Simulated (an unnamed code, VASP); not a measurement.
# Cross-check of InSe between VASP and the unnamed code

Aim: how closely do two programs agree when they are given the same cell, functional and k mesh? The cell is taken from a series of runs on this material, whose earlier steps may have relaxed, scaled, displaced or heated it; both programs get it as it stands.

Program: the unnamed code. Level of theory: plane waves, with VASP 6.6.1 beside it; PBEsol. Results are calculated unless marked as measured.

**1. The starting structure**

The cell holds 4 atoms: 2 In and 2 Se. Its edges and angles: a = 4.036 Å, b = 4.036 Å, c = 34.100 Å, α = 90.0°, β = 90.0°, γ = 120.0°. Vacuum lies along c.

**2. VASP: zone-centre phonons, PBEsol, pair 1**

Second derivatives magnify differences that forces hide, and they need a tight electronic threshold.

Lines of VASP's logs that name or quote its potential files are left out.

Contents of INCAR:

```
SYSTEM = InSe
PREC = Accurate
ENCUT = 500
EDIFF = 1E-08
NELM = 120
ISMEAR = 0
SIGMA = 0.01
LREAL = .FALSE.
ALGO = Normal
GGA = PS
NBANDS = 25
LORBIT = 11
LWAVE = .FALSE.
LCHARG = .FALSE.
ISIF = 2
IBRION = 8
LASPH = .TRUE.
GGA_COMPAT = .FALSE.
EFERMI = MIDGAP
NELMDL = -8
KPAR = 2
```

Contents of POSCAR:

```
InSe
1.0
    4.0360469239      0.0000000000      0.0000000000
   -2.0180234620      3.4953191670      0.0000000000
    0.0000000000      0.0000000000     34.0999600000
In Se
2 2
Direct
    0.3333333333      0.6666666667      0.3632804990
    0.3333333333      0.6666666667      0.2818815481
    0.6666666666      0.3333333334      0.4002545758
    0.6666666666      0.3333333334      0.2449074713
```

Contents of KPOINTS:

```
Automatic mesh
0
Gamma
9 9 1
0 0 0
```

The projector-augmented-wave data sets are In_d and Se (PBE family, release 64).

Run with:

```bash
mpirun -np 2 vasp_std
```

Numbers of over 12 decimals in the logs are rounded to 6 here.

The program printed:

```text
[banner, memory and clock lines left out]
running    2 mpi-ranks, on    1 nodes
 distrk:  each k-point on    1 cores,    2 groups
 distr:  one band on    1 cores,    1 groups

 POSCAR found type information on POSCAR InSe
 POSCAR found :  2 types and       4 ions
|                                                                             |
|               ----> ADVICE to this user running VASP <----                  |
|                                                                             |
|     You enforced a specific xc type in the INCAR file but a different       |
|     [... a line on the potential file left out ...]
|     I HOPE YOU KNOW WHAT YOU ARE DOING!                                     |
|                                                                             |

 LDA part: xc-table for (Slater+PW92), standard interpolation
 POSCAR, INCAR and KPOINTS ok, starting setup
 FFT: planning ... GRIDC
 FFT: planning ... GRID_SOFT
 FFT: planning ... GRID
 WAVECAR not read
 entering main loop
       N       E                     dE             d eps       ncg     rms          rms(c)
DAV:   1     0.298456818712E+03    0.29846E+03   -0.14346E+04   688   0.111E+03
DAV:   2     0.184518559767E+02   -0.28000E+03   -0.27617E+03   739   0.282E+02
DAV:   3    -0.148182837772E+02   -0.33270E+02   -0.33068E+02   782   0.121E+02
DAV:   4    -0.159955610162E+02   -0.11773E+01   -0.11755E+01   734   0.283E+01
DAV:   5    -0.160397849602E+02   -0.44224E-01   -0.44217E-01   902   0.497E+00
DAV:   6    -0.160410427574E+02   -0.12578E-02   -0.12578E-02   940   0.718E-01
DAV:   7    -0.160410592292E+02   -0.16472E-04   -0.16472E-04   952   0.775E-02
DAV:   8    -0.160410595736E+02   -0.34441E-06   -0.34442E-06   924   0.119E-02    0.634E+00
DAV:   9    -0.155927400127E+02    0.44832E+00   -0.97005E-01   795   0.168E+01    0.384E+00
DAV:  10    -0.155585234517E+02    0.34217E-01   -0.45455E-01   862   0.547E+00    0.799E-01
DAV:  11    -0.155530361914E+02    0.54873E-02   -0.47817E-02   918   0.271E+00    0.542E-01
DAV:  12    -0.155531657868E+02   -0.12960E-03   -0.65209E-03   691   0.413E-01    0.115E-01
DAV:  13    -0.155530785588E+02    0.87228E-04   -0.49333E-04   951   0.251E-01    0.637E-02
DAV:  14    -0.155530522098E+02    0.26349E-04   -0.28031E-04   725   0.886E-02    0.204E-02
[...]
DAV:  24    -0.155532655361E+02   -0.55529E-06   -0.27644E-09   550   0.351E-04    0.212E-04
DAV:  25    -0.155532671432E+02   -0.16071E-05   -0.34347E-08   511   0.485E-04    0.121E-04
DAV:  26    -0.155532674365E+02   -0.29334E-06   -0.14645E-09   551   0.302E-04    0.448E-05
DAV:  27    -0.155532677110E+02   -0.27450E-06   -0.78659E-10   481   0.232E-04    0.394E-05
DAV:  28    -0.155532679384E+02   -0.22741E-06   -0.19151E-09   472   0.159E-04    0.363E-05
DAV:  29    -0.155532679928E+02   -0.54350E-07    0.78166E-10   519   0.835E-05    0.226E-05
DAV:  30    -0.155532680119E+02   -0.19152E-07    0.10286E-09   430   0.674E-05    0.107E-05
DAV:  31    -0.155532680162E+02   -0.42137E-08    0.10974E-09   425   0.322E-05
   1 F= -.15553268E+02 E0= -.15553268E+02  d E =0.000000E+00
 Linear response reoptimize wavefunctions to high precision
DAV:   1    -0.155532680195E+02   -0.33378E-08    0.11230E-09   430   0.253E-05
DAV:   2    -0.155532680196E+02   -0.94587E-10    0.11236E-09   401   0.131E-05
DAV:   3    -0.155532680195E+02    0.12005E-09    0.11200E-09   349   0.956E-06
 Linear response DOF=           4
 Linear response progress:
  Degree of freedom:   1/  4
       N       E                     dE             d eps       ncg     rms          rms(c)
RMM:   1    -0.231557611850E+00   -0.23156E+00   -0.10047E-01  2901   0.436E+00
RMM:   2    -0.233418179567E+00   -0.18606E-02   -0.17630E-02  3249   0.105E+00    0.964E-02
RMM:   3    -0.233531536633E+00   -0.11336E-03   -0.23901E-03  3712   0.346E-01    0.368E-02
RMM:   4    -0.233435862332E+00    0.95674E-04   -0.22219E-04  3772   0.116E-01    0.283E-02
RMM:   5    -0.233421231413E+00    0.14631E-04   -0.23860E-05  3824   0.433E-02    0.656E-03
RMM:   6    -0.233410180856E+00    0.11051E-04   -0.46031E-06  4050   0.184E-02    0.229E-03
RMM:   7    -0.233407441830E+00    0.27390E-05    0.11009E-06  4059   0.629E-03    0.139E-03
RMM:   8    -0.233401896942E+00    0.55449E-05    0.23487E-06  3841   0.299E-03    0.622E-04
RMM:   9    -0.233404381134E+00   -0.24842E-05    0.57872E-07  4141   0.149E-03    0.376E-04
RMM:  10    -0.233404540103E+00   -0.15897E-06    0.48314E-07  4476   0.764E-04    0.355E-04
RMM:  11    -0.233404444573E+00    0.95530E-07    0.29690E-07  4069   0.418E-04    0.298E-04
RMM:  12    -0.233403910490E+00    0.53408E-06    0.34591E-07  3947   0.265E-04    0.183E-04
RMM:  13    -0.233404289182E+00   -0.37869E-06    0.16240E-07  3961   0.177E-04    0.141E-04
RMM:  14    -0.233404363386E+00   -0.74204E-07    0.10318E-07  4171   0.103E-04    0.837E-05
RMM:  15    -0.233404370803E+00   -0.74170E-08    0.44421E-08  4197   0.662E-05    0.782E-05
 first order change of Fermi-energy  -0.86536E-07
 force on displaced ion       1 direction 1 :  -4.960   0.000   0.000
 Linear response progress:
  Degree of freedom:   2/  4
       N       E                     dE             d eps       ncg     rms          rms(c)
RMM:   1    -0.251320732665E+00   -0.25132E+00   -0.95520E-02   825   0.454E+00
RMM:   2    -0.253509024654E+00   -0.21883E-02   -0.22194E-02   930   0.118E+00    0.134E-01
RMM:   3    -0.253473608410E+00    0.35416E-04   -0.31012E-03  1113   0.427E-01    0.598E-02
RMM:   4    -0.253271934440E+00    0.20167E-03   -0.30968E-04  1134   0.128E-01    0.417E-02
RMM:   5    -0.253138243309E+00    0.13369E-03   -0.58650E-05  1101   0.539E-02    0.164E-02
RMM:   6    -0.253101931878E+00    0.36311E-04   -0.26799E-05  1140   0.258E-02    0.564E-03
RMM:   7    -0.253112265998E+00   -0.10334E-04    0.77063E-06  1131   0.883E-03    0.362E-03
RMM:   8    -0.253123146309E+00   -0.10880E-04    0.12179E-06  1115   0.488E-03    0.163E-03
RMM:   9    -0.253121816982E+00    0.13293E-05   -0.12103E-06  1184   0.211E-03    0.193E-03
RMM:  10    -0.253121875305E+00   -0.58323E-07   -0.74331E-07  1234   0.835E-04    0.207E-03
RMM:  11    -0.253122467788E+00   -0.59248E-06   -0.71798E-07  1108   0.571E-04    0.360E-03
RMM:  12    -0.253120269666E+00    0.21981E-05   -0.91149E-08  1088   0.122E-03    0.548E-04
RMM:  13    -0.253120268935E+00    0.73088E-09   -0.84994E-07  1174   0.466E-04    0.486E-04
RMM:  14    -0.253120642538E+00   -0.37360E-06    0.23803E-07  1038   0.276E-04    0.724E-04
RMM:  15    -0.253120879740E+00   -0.23720E-06    0.78229E-08  1151   0.274E-04    0.387E-04
RMM:  16    -0.253120814931E+00    0.64809E-07    0.22351E-08  1033   0.161E-04    0.361E-04
RMM:  17    -0.253120694232E+00    0.12070E-06   -0.55905E-09  1063   0.127E-04    0.842E-04
RMM:  18    -0.253120538676E+00    0.15556E-06    0.31290E-08  1046   0.121E-04    0.457E-04
RMM:  19    -0.253120542574E+00   -0.38977E-08   -0.49466E-09  1182   0.743E-05    0.215E-04
 first order change of Fermi-energy   0.35719E+00
 force on displaced ion       1 direction 3 :  -0.000  -0.000 -11.368
 Linear response progress:
  Degree of freedom:   3/  4
       N       E                     dE             d eps       ncg     rms          rms(c)
RMM:   1    -0.821328378904E-01   -0.82133E-01    0.81403E-02  4148   0.149E+00
RMM:   2    -0.798625207438E-01    0.22703E-02   -0.18733E-03  3071   0.509E-01    0.115E-01
RMM:   3    -0.804090495270E-01   -0.54653E-03   -0.10123E-03  3792   0.197E-01    0.474E-02
RMM:   4    -0.805930401891E-01   -0.18399E-03   -0.12575E-04  3765   0.625E-02    0.156E-02
RMM:   5    -0.806584739614E-01   -0.65434E-04   -0.11477E-05  3946   0.211E-02    0.653E-03
RMM:   6    -0.806494394398E-01    0.90345E-05   -0.12800E-06  3940   0.672E-03    0.221E-03
RMM:   7    -0.806504992762E-01   -0.10598E-05   -0.41701E-07  4028   0.217E-03    0.773E-04
RMM:   8    -0.806533928968E-01   -0.28936E-05   -0.19590E-07  3915   0.952E-04    0.284E-04
RMM:   9    -0.806537571587E-01   -0.36426E-06    0.53282E-07  4168   0.365E-04    0.107E-04
RMM:  10    -0.806536265058E-01    0.13065E-06   -0.12174E-07  4217   0.149E-04    0.224E-05
RMM:  11    -0.806536462154E-01   -0.19710E-07   -0.95865E-08  4283   0.641E-05    0.120E-05
RMM:  12    -0.806536490575E-01   -0.28421E-08   -0.19044E-09  4023   0.324E-05    0.219E-06
 first order change of Fermi-energy   0.47907E-05
 force on displaced ion       3 direction 1 :  -5.139  -0.001  -0.000
 Linear response progress:
  Degree of freedom:   4/  4
       N       E                     dE             d eps       ncg     rms          rms(c)
RMM:   1    -0.111776232666E+00   -0.11178E+00    0.93053E-02  1169   0.151E+00
RMM:   2    -0.110368403659E+00    0.14078E-02   -0.17948E-03   917   0.471E-01    0.122E-01
RMM:   3    -0.110424393875E+00   -0.55990E-04   -0.82845E-04  1090   0.199E-01    0.485E-02
RMM:   4    -0.110405470390E+00    0.18923E-04   -0.15510E-04  1150   0.593E-02    0.230E-02
RMM:   5    -0.110385364377E+00    0.20106E-04   -0.58770E-05  1140   0.322E-02    0.875E-03
RMM:   6    -0.110369675607E+00    0.15689E-04   -0.31946E-05  1081   0.116E-02    0.634E-03
RMM:   7    -0.110364701425E+00    0.49742E-05    0.13807E-06  1166   0.373E-03    0.510E-03
RMM:   8    -0.110366571607E+00   -0.18702E-05    0.15744E-06  1041   0.242E-03    0.207E-03
RMM:   9    -0.110365662755E+00    0.90885E-06   -0.20764E-06  1181   0.156E-03    0.365E-04
RMM:  10    -0.110365615322E+00    0.47434E-07   -0.22975E-06  1143   0.535E-04    0.427E-04
RMM:  11    -0.110366545645E+00   -0.93032E-06    0.14265E-08   982   0.496E-04    0.119E-04
RMM:  12    -0.110366763566E+00   -0.21792E-06   -0.84848E-07  1170   0.199E-04    0.244E-04
RMM:  13    -0.110368319105E+00   -0.15555E-05   -0.40212E-07  1139   0.378E-04    0.745E-05
RMM:  14    -0.110368541416E+00   -0.22231E-06    0.91575E-08  1173   0.139E-04    0.742E-05
RMM:  15    -0.110368483337E+00    0.58078E-07    0.14754E-07  1154   0.928E-05    0.310E-05
RMM:  16    -0.110368463965E+00    0.19372E-07    0.97038E-08  1189   0.443E-05    0.848E-06
RMM:  17    -0.110368429264E+00    0.34700E-07    0.12343E-07  1153   0.523E-05    0.986E-06
RMM:  18    -0.110368422732E+00    0.65328E-08    0.39019E-08  1170   0.298E-05    0.772E-06
 first order change of Fermi-energy  -0.43422E+00
 force on displaced ion       3 direction 3 :   0.000   0.000  -6.514
 Linear response finished
```

OUTCAR, selected parts (step 2):

```text
ion  position               nearest neighbor table
   1  0.333  0.667  0.363-   3 2.65   3 2.65   3 2.65   2 2.78
   2  0.333  0.667  0.282-   4 2.65   4 2.65   4 2.65   1 2.78
   3  0.667  0.333  0.400-   1 2.65   1 2.65   1 2.65
   4  0.667  0.333  0.245-   2 2.65   2 2.65   2 2.65

  LATTYP: Found a hexagonal cell.
 ALAT       =     4.0360469239
 C/A-ratio  =     8.4488512257

 Subroutine GETGRP returns: Found 12 space group operations
 (whereof  6 operations were pure point group operations)

The static configuration has the point symmetry C_3v.
 The point group associated with its full space group is D_3h.

 Found     12 irreducible k-points:

   k-points           NKPTS =     12   k-points in BZ     NKDIM =     12   number of bands    NBANDS=     25

   dimension x,y,z NGX =    30 NGY =   30 NGZ =  250
   dimension x,y,z NGXF=    60 NGYF=   60 NGZF=  500

   ENCUT  =  500.0 eV  36.75 Ry    6.06 a.u.   7.36  7.36 62.17*2*pi/ulx,y,z

   NELECT =      38.0000    total number of electrons

 k-points in reciprocal lattice and weights: Automatic mesh
   0.00000000  0.00000000  0.00000000       0.012
   0.11111111 -0.00000000  0.00000000       0.074
   0.22222222  0.00000000  0.00000000       0.074
   0.33333333  0.00000000  0.00000000       0.074
   0.44444444  0.00000000  0.00000000       0.074
   0.11111111  0.11111111  0.00000000       0.074
   0.22222222  0.11111111  0.00000000       0.148
   0.33333333  0.11111111  0.00000000       0.148
   0.44444444  0.11111111  0.00000000       0.074
   0.22222222  0.22222222  0.00000000       0.074
   0.33333333  0.22222222  0.00000000       0.148
   0.33333333  0.33333333  0.00000000       0.025

 average (electrostatic) potential at core
       1-103.9800       2-103.9800       3 -60.9778       4 -60.9778

  Total       -0.5471880     -0.5471880      0.0257041      0.0000000      0.0000000      0.0000000
  in kB       -1.8224274     -1.8224274      0.0856082      0.0000000      0.0000000      0.0000000
  external PRESSURE =      -1.1864155 kB  Pullay stress =       0.0000000 kB

  energy-cutoff  :      500.00
  volume of cell :      481.06
      direct lattice vectors                 reciprocal lattice vectors
     4.036046924  0.000000000  0.000000000     0.247767189  0.143048453  0.000000000
    -2.018023462  3.495319167  0.000000000     0.000000000  0.286096906  0.000000000
     0.000000000  0.000000000 34.099960000     0.000000000  0.000000000  0.029325548

 POSITION                                       TOTAL-FORCE (eV/Angst)
 -----------------------------------------------------------------------------------
     -0.00000      2.33021     12.38785        -0.000000     -0.000000     -0.018971
     -0.00000      2.33021      9.61215        -0.000000     -0.000000      0.018971
      2.01802      1.16511     13.64867         0.000000      0.000000      0.019247
      2.01802      1.16511      8.35133         0.000000      0.000000     -0.019247
 -----------------------------------------------------------------------------------
    total drift:                                0.000000      0.000000      0.000053

 Eigenvectors and eigenvalues of the dynamical matrix
 ----------------------------------------------------

   1 f  =    6.688308 THz    42.023877 2PiTHz  223.097931 cm-1    27.660606 meV
             X         Y         Z           dx          dy          dz
     -0.000000  2.330213 12.387850     0.000000    0.000000    0.594077
     -0.000000  2.330213  9.612150     0.000000    0.000000   -0.594077
      2.018023  1.165106 13.648665    -0.000000   -0.000000   -0.383501
      2.018023  1.165106  8.351335    -0.000000   -0.000000    0.383501

   2 f  =    5.834463 THz    36.659010 2PiTHz  194.616728 cm-1    24.129388 meV
             X         Y         Z           dx          dy          dz
     -0.000000  2.330213 12.387850     0.000000   -0.000000    0.451744
     -0.000000  2.330213  9.612150     0.000000   -0.000000    0.451744
      2.018023  1.165106 13.648665    -0.000000    0.000000   -0.543992
      2.018023  1.165106  8.351335    -0.000000    0.000000   -0.543992

   3 f  =    5.148090 THz    32.346405 2PiTHz  171.721806 cm-1    21.290781 meV
             X         Y         Z           dx          dy          dz
     -0.000000  2.330213 12.387850     0.204141   -0.402173    0.000000
     -0.000000  2.330213  9.612150     0.204141   -0.402173    0.000000
      2.018023  1.165106 13.648665    -0.246497    0.485616    0.000000
      2.018023  1.165106  8.351335    -0.246497    0.485616    0.000000

   4 f  =    5.148090 THz    32.346405 2PiTHz  171.721806 cm-1    21.290781 meV
             X         Y         Z           dx          dy          dz
     -0.000000  2.330213 12.387850     0.402173    0.204141    0.000000
     -0.000000  2.330213  9.612150     0.402173    0.204141   -0.000000
      2.018023  1.165106 13.648665    -0.485616   -0.246497    0.000000
      2.018023  1.165106  8.351335    -0.485616   -0.246497   -0.000000

   5 f  =    5.025834 THz    31.578249 2PiTHz  167.643792 cm-1    20.785172 meV
             X         Y         Z           dx          dy          dz
     -0.000000  2.330213 12.387850    -0.197426    0.388954    0.000000
     -0.000000  2.330213  9.612150     0.197426   -0.388954    0.000000
      2.018023  1.165106 13.648665     0.251898   -0.496271    0.000000
      2.018023  1.165106  8.351335    -0.251898    0.496271    0.000000

   6 f  =    5.025834 THz    31.578249 2PiTHz  167.643792 cm-1    20.785172 meV
             X         Y         Z           dx          dy          dz
     -0.000000  2.330213 12.387850     0.388954    0.197426   -0.000000
     -0.000000  2.330213  9.612150    -0.388954   -0.197426    0.000000
      2.018023  1.165106 13.648665    -0.496271   -0.251898   -0.000000
      2.018023  1.165106  8.351335     0.496271    0.251898    0.000000

   7 f  =    3.153173 THz    19.811968 2PiTHz  105.178519 cm-1    13.040468 meV
             X         Y         Z           dx          dy          dz
     -0.000000  2.330213 12.387850    -0.000000   -0.000000   -0.383501
     -0.000000  2.330213  9.612150     0.000000    0.000000    0.383501
      2.018023  1.165106 13.648665     0.000000   -0.000000   -0.594077
      2.018023  1.165106  8.351335    -0.000000    0.000000    0.594077

   8 f  =    1.078904 THz     6.778957 2PiTHz   35.988379 cm-1     4.461988 meV
             X         Y         Z           dx          dy          dz
     -0.000000  2.330213 12.387850     0.251884   -0.496279    0.000000
     -0.000000  2.330213  9.612150    -0.251884    0.496279    0.000000
      2.018023  1.165106 13.648665     0.197414   -0.388960    0.000000
      2.018023  1.165106  8.351335    -0.197414    0.388960    0.000000

   9 f  =    1.078904 THz     6.778957 2PiTHz   35.988379 cm-1     4.461988 meV
             X         Y         Z           dx          dy          dz
     -0.000000  2.330213 12.387850     0.496279    0.251884    0.000000
     -0.000000  2.330213  9.612150    -0.496279   -0.251884    0.000000
      2.018023  1.165106 13.648665     0.388960    0.197414    0.000000
      2.018023  1.165106  8.351335    -0.388960   -0.197414    0.000000

  10 f/i=    0.003351 THz     0.021057 2PiTHz    0.111789 cm-1     0.013860 meV
             X         Y         Z           dx          dy          dz
     -0.000000  2.330213 12.387850     0.150865    0.523281    0.000000
     -0.000000  2.330213  9.612150     0.150865    0.523281    0.000000
      2.018023  1.165106 13.648665     0.124942    0.433366    0.000000
      2.018023  1.165106  8.351335     0.124942    0.433366    0.000000

  11 f/i=    0.003351 THz     0.021057 2PiTHz    0.111789 cm-1     0.013860 meV
             X         Y         Z           dx          dy          dz
     -0.000000  2.330213 12.387850     0.523281   -0.150865   -0.000000
     -0.000000  2.330213  9.612150     0.523281   -0.150865   -0.000000
      2.018023  1.165106 13.648665     0.433366   -0.124942   -0.000000
      2.018023  1.165106  8.351335     0.433366   -0.124942   -0.000000

  12 f/i=    0.003995 THz     0.025101 2PiTHz    0.133256 cm-1     0.016522 meV
             X         Y         Z           dx          dy          dz
     -0.000000  2.330213 12.387850    -0.000000    0.000000   -0.543992
     -0.000000  2.330213  9.612150    -0.000000    0.000000   -0.543992
      2.018023  1.165106 13.648665    -0.000000    0.000000   -0.451744
      2.018023  1.165106  8.351335    -0.000000    0.000000   -0.451744

 ELASTIC MODULI CONTR FROM IONIC RELAXATION (kBar)
 Direction    XX          YY          ZZ          XY          YZ          ZX
 --------------------------------------------------------------------------------
 XX         -77.4875    -33.3351    -59.1954      0.0000     -0.0000      0.0000
 YY         -33.3351    -77.4875    -59.1954      0.0000      0.0000     -0.0000
 ZZ         -59.1954    -59.1954   -208.4534      0.0000     -0.0000     -0.0000
 XY           0.0000      0.0000      0.0000    -22.0762     -0.0000     -0.0000
 YZ           0.0000      0.0000     -0.0000     -0.0000    -71.3997      0.0000
 ZX           0.0000     -0.0000     -0.0000     -0.0000      0.0000    -89.1780
 --------------------------------------------------------------------------------
```

(Continued in part 2 of 2.)

[Lines on the potential files, build, host, timing and source positions are cut from VASP's logs without a mark.]

[Logs are printed without paths, hosts, clocks, repeated set-up lines and the standing remarks that a program may print on its own settings, such as how far it seeks lower states.]

[Hosts, paths, dates, database ids (printed as entryN), source tags and the programs' standing remarks are cut or masked in the printed files.]

[VASP runs that did not converge can be left out without a line of their own.]
